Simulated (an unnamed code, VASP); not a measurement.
# TeWSe in two plane-wave programs, part 2 of 3

Aim: how closely do two programs agree when they are given the same cell, functional and k mesh? The cell is taken from a series of runs on this material, whose earlier steps may have relaxed, scaled, displaced or heated it; both programs get it as it stands.

VASP 6.6.1 and the unnamed code.

So far: The starting structure; the unnamed code: zone-centre phonons, PBEsol, pair 1.

## Step 3: VASP: zone-centre phonons, PBEsol, pair 1

Level of this step: PBEsol, no spin polarisation; plane waves and PAW (W, Se, Te) (VASP).

The same cell, functional and mesh now go to VASP, with its own data sets.

Lines of VASP's logs that name or quote its potential files are left out.

File INCAR:

```
SYSTEM = TeWSe
PREC = Accurate
ENCUT = 600
EDIFF = 1E-08
NELM = 120
ISMEAR = 0
SIGMA = 0.01
LREAL = .FALSE.
ALGO = Normal
GGA = PS
NBANDS = 15
LASPH = .TRUE.
LORBIT = 11
LWAVE = .FALSE.
LCHARG = .FALSE.
ISIF = 2
IBRION = 8
GGA_COMPAT = .FALSE.
EFERMI = MIDGAP
NELMDL = -8
KPAR = 2
```

File POSCAR:

```
TeWSe
1.0
    3.5165832396      0.0000000000      0.0000000000
   -1.7582916198      3.0454504201      0.0000000000
    0.0000000000      0.0000000000     30.4000000000
W Se Te
1 1 1
Direct
    0.3333333333      0.6666666667      0.3305160650
    0.6666666666      0.3333333334      0.3821706253
    0.6666666666      0.3333333334      0.2708659413
```

File KPOINTS:

```
Automatic mesh
0
Gamma
9 9 1
0 0 0
```

Potentials, in the order of the species: W, Se and Te (PBE family, release 64).

Launch:

```console
$ mpirun -np 2 vasp_std
```

Numbers of over 12 decimals in the logs are rounded to 6 here.

The program printed:

```text
[banner, memory and clock lines left out]
running    2 mpi-ranks, on    1 nodes
 distrk:  each k-point on    1 cores,    2 groups
 distr:  one band on    1 cores,    1 groups

 POSCAR found type information on POSCAR W SeTe
 POSCAR found :  3 types and       3 ions
|                                                                             |
|               ----> ADVICE to this user running VASP <----                  |
|                                                                             |
|     You enforced a specific xc type in the INCAR file but a different       |
|     [... a line on the potential file left out ...]
|     I HOPE YOU KNOW WHAT YOU ARE DOING!                                     |
|                                                                             |

 LDA part: xc-table for (Slater+PW92), standard interpolation
 POSCAR, INCAR and KPOINTS ok, starting setup
 FFT: planning ... GRIDC
 FFT: planning ... GRID_SOFT
 FFT: planning ... GRID
 WAVECAR not read
 entering main loop
       N       E                     dE             d eps       ncg     rms          rms(c)
DAV:   1     0.131912372206E+03    0.13191E+03   -0.56993E+03   360   0.919E+02
DAV:   2    -0.529603298435E+01   -0.13721E+03   -0.12733E+03   614   0.148E+02
DAV:   3    -0.225008161627E+02   -0.17205E+02   -0.17031E+02   507   0.656E+01
DAV:   4    -0.229697812731E+02   -0.46897E+00   -0.46601E+00   504   0.137E+01
DAV:   5    -0.229802854370E+02   -0.10504E-01   -0.10501E-01   484   0.194E+00
DAV:   6    -0.229804689516E+02   -0.18351E-03   -0.18351E-03   511   0.233E-01
DAV:   7    -0.229804734881E+02   -0.45365E-05   -0.45363E-05   542   0.305E-02
DAV:   8    -0.229804736282E+02   -0.14006E-06   -0.14003E-06   526   0.360E-03    0.198E+01
DAV:   9    -0.222106094890E+02    0.76986E+00   -0.23622E+00   547   0.106E+01    0.824E+00
DAV:  10    -0.220965777106E+02    0.11403E+00   -0.11736E+00   451   0.811E+00    0.472E+00
DAV:  11    -0.219885822080E+02    0.10800E+00   -0.17467E-01   444   0.350E+00    0.959E-01
DAV:  12    -0.219862055199E+02    0.23767E-02   -0.37009E-02   507   0.118E+00    0.374E-01
DAV:  13    -0.219856249560E+02    0.58056E-03   -0.23507E-03   486   0.365E-01    0.267E-01
DAV:  14    -0.219851832535E+02    0.44170E-03   -0.11228E-03   472   0.254E-01    0.864E-02
[...]
DAV:  26    -0.219856210760E+02   -0.13499E-05   -0.12142E-08   431   0.466E-04    0.315E-04
DAV:  27    -0.219856223624E+02   -0.12864E-05   -0.21873E-08   440   0.477E-04    0.345E-04
DAV:  28    -0.219856227144E+02   -0.35197E-06   -0.27228E-09   414   0.281E-04    0.211E-04
DAV:  29    -0.219856228374E+02   -0.12308E-06   -0.89227E-11   383   0.125E-04    0.116E-04
DAV:  30    -0.219856229179E+02   -0.80475E-07    0.24679E-11   348   0.834E-05    0.779E-05
DAV:  31    -0.219856229298E+02   -0.11877E-07    0.69431E-10   341   0.386E-05    0.398E-05
DAV:  32    -0.219856229400E+02   -0.10215E-07    0.74823E-10   306   0.278E-05    0.221E-05
DAV:  33    -0.219856229427E+02   -0.26505E-08    0.77986E-10   355   0.112E-05
   1 F= -.21985623E+02 E0= -.21985623E+02  d E =0.000000E+00
 Linear response reoptimize wavefunctions to high precision
DAV:   1    -0.219856229438E+02   -0.11119E-08    0.80464E-10   334   0.927E-06
DAV:   2    -0.219856229437E+02    0.23647E-10    0.80640E-10   355   0.474E-06
 Linear response DOF=           6
 Linear response progress:
  Degree of freedom:   1/  6
       N       E                     dE             d eps       ncg     rms          rms(c)
RMM:   1    -0.117383435020E+00   -0.11738E+00   -0.98639E-02  2111   0.173E+00
RMM:   2    -0.113988163661E+00    0.33953E-02   -0.29544E-03  1882   0.315E-01    0.142E-01
RMM:   3    -0.113615113454E+00    0.37305E-03   -0.21404E-04  1951   0.785E-02    0.845E-02
RMM:   4    -0.113529902775E+00    0.85211E-04   -0.24986E-04  1911   0.950E-02    0.106E-02
RMM:   5    -0.113557999231E+00   -0.28096E-04   -0.39372E-06  2163   0.118E-02    0.426E-03
RMM:   6    -0.113569625111E+00   -0.11626E-04   -0.68942E-07  2139   0.400E-03    0.751E-04
RMM:   7    -0.113565566800E+00    0.40583E-05    0.19007E-07  2157   0.100E-03    0.337E-04
RMM:   8    -0.113564335572E+00    0.12312E-05   -0.17455E-08  2257   0.352E-04    0.122E-04
RMM:   9    -0.113564309766E+00    0.25807E-07   -0.34191E-08  2218   0.107E-04    0.526E-05
RMM:  10    -0.113564392634E+00   -0.82868E-07   -0.37054E-08  2238   0.531E-05    0.109E-05
RMM:  11    -0.113564428596E+00   -0.35962E-07   -0.96981E-09  2333   0.160E-05    0.510E-06
RMM:  12    -0.113564446555E+00   -0.17960E-07    0.11987E-09  2154   0.787E-06    0.190E-06
RMM:  13    -0.113564451162E+00   -0.46070E-08    0.25344E-09  2159   0.388E-06    0.509E-07
 first order change of Fermi-energy  -0.38865E-03
 force on displaced ion       1 direction 1 : -15.678  -0.002   0.001
 Linear response progress:
  Degree of freedom:   2/  6
       N       E                     dE             d eps       ncg     rms          rms(c)
RMM:   1    -0.154007616107E+00   -0.15401E+00   -0.12063E-01   643   0.185E+00
RMM:   2    -0.146475456218E+00    0.75322E-02   -0.48238E-03   551   0.391E-01    0.154E-01
RMM:   3    -0.145860023303E+00    0.61543E-03   -0.39016E-04   607   0.105E-01    0.915E-02
RMM:   4    -0.145764779323E+00    0.95244E-04   -0.28432E-04   585   0.925E-02    0.311E-02
[...]
Linear response progress:
  Degree of freedom:   3/  6
       N       E                     dE             d eps       ncg     rms          rms(c)
RMM:   1    -0.745936070657E-01   -0.74594E-01    0.65254E-02  2919   0.154E+00
RMM:   2    -0.737073285545E-01    0.88628E-03   -0.23809E-03  1950   0.320E-01    0.101E-01
RMM:   3    -0.737813992517E-01   -0.74071E-04   -0.10362E-04  2067   0.553E-02    0.601E-02
RMM:   4    -0.739073026570E-01   -0.12590E-03   -0.38283E-05  2067   0.334E-02    0.764E-03
RMM:   5    -0.738770853505E-01    0.30217E-04   -0.12728E-06  2146   0.665E-03    0.252E-03
RMM:   6    -0.738644668685E-01    0.12618E-04   -0.16559E-07  2186   0.224E-03    0.681E-04
RMM:   7    -0.738672062515E-01   -0.27394E-05    0.13153E-08  2123   0.754E-04    0.175E-04
RMM:   8    -0.738668414436E-01    0.36481E-06    0.12637E-07  2247   0.206E-04    0.558E-05
RMM:   9    -0.738665955708E-01    0.24587E-06    0.28497E-08  2247   0.596E-05    0.265E-05
RMM:  10    -0.738664046639E-01    0.19091E-06    0.11651E-08  2055   0.398E-05    0.544E-06
RMM:  11    -0.738664261084E-01   -0.21444E-07   -0.72499E-09  2333   0.112E-05    0.392E-06
RMM:  12    -0.738664331237E-01   -0.70153E-08    0.28842E-09  2075   0.733E-06    0.854E-07
 first order change of Fermi-energy   0.20715E-03
 force on displaced ion       2 direction 1 :  -8.001   0.000  -0.000
 Linear response progress:
  Degree of freedom:   4/  6
       N       E                     dE             d eps       ncg     rms          rms(c)
RMM:   1    -0.122735589532E+00   -0.12274E+00    0.81381E-02   812   0.156E+00
RMM:   2    -0.121210608294E+00    0.15250E-02   -0.27054E-03   580   0.332E-01    0.224E-01
RMM:   3    -0.121047335900E+00    0.16327E-03   -0.38188E-04   612   0.108E-01    0.182E-01
RMM:   4    -0.121059490454E+00   -0.12155E-04   -0.25589E-04   593   0.675E-02    0.541E-02
RMM:   5    -0.121031207161E+00    0.28283E-04   -0.89738E-05   578   0.504E-02    0.109E-02
RMM:   6    -0.121044651131E+00   -0.13444E-04   -0.43426E-06   606   0.120E-02    0.361E-03
RMM:   7    -0.121046962714E+00   -0.23116E-05   -0.44754E-07   619   0.338E-03    0.124E-03
RMM:   8    -0.121049485835E+00   -0.25231E-05   -0.43779E-08   612   0.102E-03    0.574E-04
RMM:   9    -0.121054657011E+00   -0.51712E-05   -0.57081E-08   597   0.900E-04    0.245E-04
RMM:  10    -0.121058217948E+00   -0.35609E-05   -0.33728E-08   622   0.570E-04    0.176E-04
RMM:  11    -0.121062145595E+00   -0.39276E-05   -0.60344E-08   652   0.645E-04    0.710E-05
RMM:  12    -0.121062554032E+00   -0.40844E-06    0.13038E-07   679   0.322E-04    0.544E-05
RMM:  13    -0.121062693753E+00   -0.13972E-06    0.19034E-07   675   0.137E-04    0.259E-05
RMM:  14    -0.121062810829E+00   -0.11708E-06    0.91769E-08   659   0.160E-04    0.115E-05
RMM:  15    -0.121062795662E+00    0.15167E-07    0.17135E-07   664   0.417E-05    0.802E-06
RMM:  16    -0.121062861287E+00   -0.65625E-07    0.76176E-08   692   0.621E-05    0.406E-06
RMM:  17    -0.121062872634E+00   -0.11347E-07    0.84399E-08   644   0.214E-05    0.287E-06
RMM:  18    -0.121062885727E+00   -0.13092E-07    0.25947E-08   637   0.181E-05    0.179E-06
RMM:  19    -0.121062891115E+00   -0.53886E-08    0.20967E-08   589   0.818E-06    0.110E-06
 first order change of Fermi-energy  -0.31248E+00
 force on displaced ion       2 direction 3 :  -0.000   0.000 -14.399
 Linear response progress:
  Degree of freedom:   5/  6
       N       E                     dE             d eps       ncg     rms          rms(c)
RMM:   1    -0.380078001308E-01   -0.38008E-01    0.18165E-02  2929   0.995E-01
RMM:   2    -0.374015934312E-01    0.60621E-03   -0.14653E-03  2023   0.256E-01    0.737E-02
RMM:   3    -0.373993700274E-01    0.22234E-05   -0.79895E-05  1984   0.515E-02    0.444E-02
RMM:   4    -0.373999772842E-01   -0.60726E-06   -0.14425E-05  2099   0.219E-02    0.136E-02
RMM:   5    -0.373977596009E-01    0.22177E-05   -0.14254E-06  2190   0.662E-03    0.301E-03
RMM:   6    -0.373849538584E-01    0.12806E-04   -0.25976E-07  2075   0.300E-03    0.676E-04
RMM:   7    -0.373848340254E-01    0.11983E-06    0.40907E-08  2239   0.473E-04    0.609E-04
RMM:   8    -0.373848525718E-01   -0.18546E-07    0.60026E-08  2196   0.200E-04    0.864E-05
RMM:   9    -0.373847096223E-01    0.14295E-06    0.32829E-08  2271   0.516E-05    0.167E-05
RMM:  10    -0.373846724087E-01    0.37214E-07   -0.46334E-10  2250   0.158E-05    0.120E-05
RMM:  11    -0.373846429816E-01    0.29427E-07   -0.10904E-08  2179   0.938E-06    0.428E-06
RMM:  12    -0.373846419946E-01    0.98702E-09   -0.11524E-08  2151   0.354E-06    0.168E-06
 first order change of Fermi-energy   0.10177E-03
 force on displaced ion       3 direction 1 :  -7.121  -0.000  -0.001
 Linear response progress:
  Degree of freedom:   6/  6
       N       E                     dE             d eps       ncg     rms          rms(c)
RMM:   1    -0.870657007669E-01   -0.87066E-01    0.48236E-02   842   0.108E+00
RMM:   2    -0.861237658312E-01    0.94193E-03   -0.22848E-03   576   0.290E-01    0.203E-01
RMM:   3    -0.859273575036E-01    0.19641E-03   -0.47922E-04   581   0.124E-01    0.175E-01
RMM:   4    -0.858915216484E-01    0.35836E-04   -0.16414E-04   605   0.562E-02    0.814E-02
RMM:   5    -0.858866821403E-01    0.48395E-05   -0.62310E-05   589   0.455E-02    0.144E-02
RMM:   6    -0.858915611839E-01   -0.48790E-05   -0.31159E-06   620   0.106E-02    0.750E-03
RMM:   7    -0.858972400624E-01   -0.56789E-05   -0.15085E-06   600   0.646E-03    0.333E-03
RMM:   8    -0.858992572556E-01   -0.20172E-05   -0.92546E-08   608   0.162E-03    0.150E-03
RMM:   9    -0.859019825585E-01   -0.27253E-05   -0.64197E-08   609   0.109E-03    0.570E-04
RMM:  10    -0.859055263824E-01   -0.35438E-05   -0.36345E-08   626   0.595E-04    0.248E-04
RMM:  11    -0.859088484152E-01   -0.33220E-05   -0.37309E-08   649   0.564E-04    0.109E-04
RMM:  12    -0.859108119629E-01   -0.19635E-05    0.22666E-09   691   0.434E-04    0.103E-04
RMM:  13    -0.859112818581E-01   -0.46990E-06    0.23131E-07   695   0.311E-04    0.411E-05
RMM:  14    -0.859113046020E-01   -0.22744E-07   -0.13082E-07   692   0.136E-04    0.296E-05
RMM:  15    -0.859113436707E-01   -0.39069E-07   -0.80790E-08   698   0.846E-05    0.142E-05
RMM:  16    -0.859113421484E-01    0.15223E-08   -0.47362E-09   693   0.526E-05    0.803E-06
 first order change of Fermi-energy  -0.12348E+01
 force on displaced ion       3 direction 3 :  -0.000  -0.000 -13.798
 Linear response finished
```

OUTCAR, selected parts (step 3):

```text
ion  position               nearest neighbor table
   1  0.333  0.667  0.331-   2 2.57   2 2.57   2 2.57   3 2.72   3 2.72   3 2.72
   2  0.667  0.333  0.382-   1 2.57   1 2.57   1 2.57
   3  0.667  0.333  0.271-   1 2.72   1 2.72   1 2.72

  LATTYP: Found a hexagonal cell.
 ALAT       =     3.5165832396
 C/A-ratio  =     8.6447548455

 Subroutine GETGRP returns: Found  6 space group operations
 (whereof  6 operations were pure point group operations)

The static configuration has the point symmetry C_3v.

 Found     12 irreducible k-points:

   k-points           NKPTS =     12   k-points in BZ     NKDIM =     12   number of bands    NBANDS=     15

   dimension x,y,z NGX =    28 NGY =   28 NGZ =  250
   dimension x,y,z NGXF=    56 NGYF=   56 NGZF=  500

   ENCUT  =  600.0 eV  44.10 Ry    6.64 a.u.   7.02  7.02 60.72*2*pi/ulx,y,z

   NELECT =      18.0000    total number of electrons

 k-points in reciprocal lattice and weights: Automatic mesh
   0.00000000  0.00000000  0.00000000       0.012
   0.11111111  0.00000000  0.00000000       0.074
   0.22222222  0.00000000  0.00000000       0.074
   0.33333333  0.00000000  0.00000000       0.074
   0.44444444  0.00000000  0.00000000       0.074
   0.11111111  0.11111111  0.00000000       0.074
   0.22222222  0.11111111  0.00000000       0.148
   0.33333333  0.11111111  0.00000000       0.148
   0.44444444  0.11111111  0.00000000       0.074
   0.22222222  0.22222222  0.00000000       0.074
   0.33333333  0.22222222  0.00000000       0.148
   0.33333333  0.33333333  0.00000000       0.025

 average (electrostatic) potential at core
       1 -48.1711       2 -60.7157       3 -96.7288

  Total       -3.1206006     -3.1206006     -0.1395912     -0.0000000      0.0000000      0.0000000
  in kB      -15.3568715    -15.3568715     -0.6869459     -0.0000000      0.0000000      0.0000000
  external PRESSURE =     -10.4668963 kB  Pullay stress =       0.0000000 kB

  energy-cutoff  :      600.00
  volume of cell :      325.57
      direct lattice vectors                 reciprocal lattice vectors
     3.516583240  0.000000000  0.000000000     0.284366936  0.164179327  0.000000000
    -1.758291620  3.045450420  0.000000000     0.000000000  0.328358654  0.000000000
     0.000000000  0.000000000 30.400000000     0.000000000  0.000000000  0.032894737

 POSITION                                       TOTAL-FORCE (eV/Angst)
 -----------------------------------------------------------------------------------
     -0.00000      2.03030     10.04769        -0.000000     -0.000000     -0.009169
      1.75829      1.01515     11.61799         0.000000     -0.000000     -0.034881
      1.75829      1.01515      8.23432        -0.000000      0.000000      0.044050
 -----------------------------------------------------------------------------------
    total drift:                                0.000000     -0.000000      0.000076

 Eigenvectors and eigenvalues of the dynamical matrix
 ----------------------------------------------------

   1 f  =    8.137207 THz    51.127579 2PiTHz  271.428007 cm-1    33.652769 meV
             X         Y         Z           dx          dy          dz
     -0.000000  2.030300 10.047688    -0.000000    0.000000   -0.658796
      1.758292  1.015150 11.617987     0.000000   -0.000000    0.717406
      1.758292  1.015150  8.234325     0.000000   -0.000000    0.226532

   2 f  =    6.505072 THz    40.872575 2PiTHz  216.985858 cm-1    26.902806 meV
             X         Y         Z           dx          dy          dz
     -0.000000  2.030300 10.047688    -0.000002    0.684187    0.000000
      1.758292  1.015150 11.617987     0.000001   -0.665972   -0.000000
      1.758292  1.015150  8.234325     0.000001   -0.297270   -0.000000

   3 f  =    6.505072 THz    40.872575 2PiTHz  216.985858 cm-1    26.902806 meV
             X         Y         Z           dx          dy          dz
     -0.000000  2.030300 10.047688    -0.684187   -0.000002    0.000000
      1.758292  1.015150 11.617987     0.665972    0.000001   -0.000000
      1.758292  1.015150  8.234325     0.297270    0.000001    0.000000

   4 f  =    6.086230 THz    38.240912 2PiTHz  203.014789 cm-1    25.170614 meV
             X         Y         Z           dx          dy          dz
     -0.000000  2.030300 10.047688    -0.000000    0.000000    0.308363
      1.758292  1.015150 11.617987     0.000000   -0.000000    0.532151
      1.758292  1.015150  8.234325     0.000000    0.000000   -0.788497

   5 f  =    4.114473 THz    25.851996 2PiTHz  137.244044 cm-1    17.016085 meV
             X         Y         Z           dx          dy          dz
     -0.000000  2.030300 10.047688    -0.000001   -0.247059   -0.000000
      1.758292  1.015150 11.617987    -0.000002   -0.595152    0.000000
      1.758292  1.015150  8.234325     0.000003    0.764694    0.000000

   6 f  =    4.114473 THz    25.851996 2PiTHz  137.244044 cm-1    17.016085 meV
             X         Y         Z           dx          dy          dz
     -0.000000  2.030300 10.047688    -0.247059    0.000001    0.000000
      1.758292  1.015150 11.617987    -0.595152    0.000002   -0.000000
      1.758292  1.015150  8.234325     0.764694   -0.000003    0.000000

   7 f/i=    0.000412 THz     0.002587 2PiTHz    0.013735 cm-1     0.001703 meV
             X         Y         Z           dx          dy          dz
     -0.000000  2.030300 10.047688    -0.336505   -0.598009   -0.000000
      1.758292  1.015150 11.617987    -0.220558   -0.391956   -0.000000
      1.758292  1.015150  8.234325    -0.280376   -0.498261   -0.000000

   8 f/i=    0.000412 THz     0.002587 2PiTHz    0.013735 cm-1     0.001703 meV
             X         Y         Z           dx          dy          dz
     -0.000000  2.030300 10.047688    -0.598009    0.336505   -0.000000
      1.758292  1.015150 11.617987    -0.391956    0.220558   -0.000000
      1.758292  1.015150  8.234325    -0.498261    0.280376   -0.000000

   9 f/i=    0.000998 THz     0.006272 2PiTHz    0.033295 cm-1     0.004128 meV
             X         Y         Z           dx          dy          dz
     -0.000000  2.030300 10.047688     0.000000    0.000000   -0.686221
      1.758292  1.015150 11.617987     0.000000    0.000000   -0.449605
      1.758292  1.015150  8.234325     0.000000    0.000000   -0.571801

 ELASTIC MODULI CONTR FROM IONIC RELAXATION (kBar)
 Direction    XX          YY          ZZ          XY          YZ          ZX
 --------------------------------------------------------------------------------
 XX         -76.9303    -51.9202   -171.0708     -0.0000      0.4524      0.0000
 YY         -51.9202    -76.9303   -171.0708      0.0000     -0.4524     -0.0000
 ZZ        -171.0708   -171.0708   -454.3197     -0.0000     -0.0000     -0.0000
 XY          -0.0000      0.0000     -0.0000    -12.5050     -0.0000      0.7876
 YZ           0.4524     -0.4524     -0.0000     -0.0000   -210.2101      0.0000
 ZX           0.0000     -0.0000     -0.0000      0.7876      0.0000   -177.2342
 --------------------------------------------------------------------------------
```

This run has no spin polarisation, so a moment on W, if there is one, isn't seen.

## Step 4: Comparison

Known differences besides the potentials themselves: fixed occupations in the unnamed code, narrow Gaussian smearing in VASP; the unnamed code cuts the interaction across the vacuum, VASP repeats the sheet without a dipole correction; the data sets hold 46 valence electrons in the unnamed code (on its PAW soft_1 files) and 18 in VASP; the cutoff is 420 eV in the unnamed code and 600 eV in VASP; the unnamed code makes its cores anew for this functional, VASP keeps those of its PBE data sets. Total energies have different zeros and are not compared.

The two programs side by side:

| quantity | unnamed code | VASP | difference |
| --- | --- | --- | --- |
| optical mode 1 to 2 (cm⁻¹) | 137.4 | 137.2 | +0.13 % |
| optical mode 3 (cm⁻¹) | 201.9 | 203.0 | -0.55 % |
| optical mode 4 to 5 (cm⁻¹) | 217.0 | 217.0 | -0.01 % |
| optical mode 6 (cm⁻¹) | 271.0 | 271.4 | -0.15 % |

Modes are paired by rising frequency, not by their patterns, so a pair may set unlike modes beside each other; they are those without the splitting of longitudinal modes. Where the cell holds vacuum, a pressure given here is an average over it and none of the material.

(Part 2 of 3 ends here.)

[Lines on the potential files, build, host, timing and source positions are cut from VASP's logs without a mark.]

[Logs are printed without paths, hosts, clocks, repeated set-up lines and the standing remarks that a program may print on its own settings, such as how far it seeks lower states.]

[Hosts, paths, dates, database ids (printed as entryN), source tags and the programs' standing remarks are cut or masked in the printed files.]

[VASP runs that did not converge can be left out without a line of their own.]
